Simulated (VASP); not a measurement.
Given:

```xyz
6
Lattice="-4.0191 4.0191 2.3628 4.0191 -4.0191 2.3628 4.0191 4.0191 -2.3628" Properties=species:S:1:pos:R:3 pbc="T T T"
Cd     0.0000     4.0191     1.1814
Cd     0.0000     0.0000     0.0000
As     3.5230     2.0095     0.5907
As     2.0095     3.5230    -0.5907
As     0.4960     2.0095     2.9535
As     2.0095     0.4960     1.7721
```

Computed with PBEsol GGA, VASP's PBE PAW potentials (set 64) (plane waves; VASP 6.6.1). Numerical set-up: 300 eV cut-off, 4×4×4 Γ-centred mesh, Fermi-Dirac smearing of 0.10 eV, potentials Cd As.

At this cut-off the stress carries a Pulay error, which pulls relaxed volumes low.

Task: Give the stress tensor in GPa (positive for a compressed cell).

Result: 
```
-0.75   0.00   0.00
 0.00  -0.75   0.00
 0.00   0.00  -1.19
```
The pressure is its mean diagonal, -0.90 GPa.

The structure comes from a computed database's CdAs2 entry; how it stands against other phases isn't given here. The cell was not relaxed at this level.
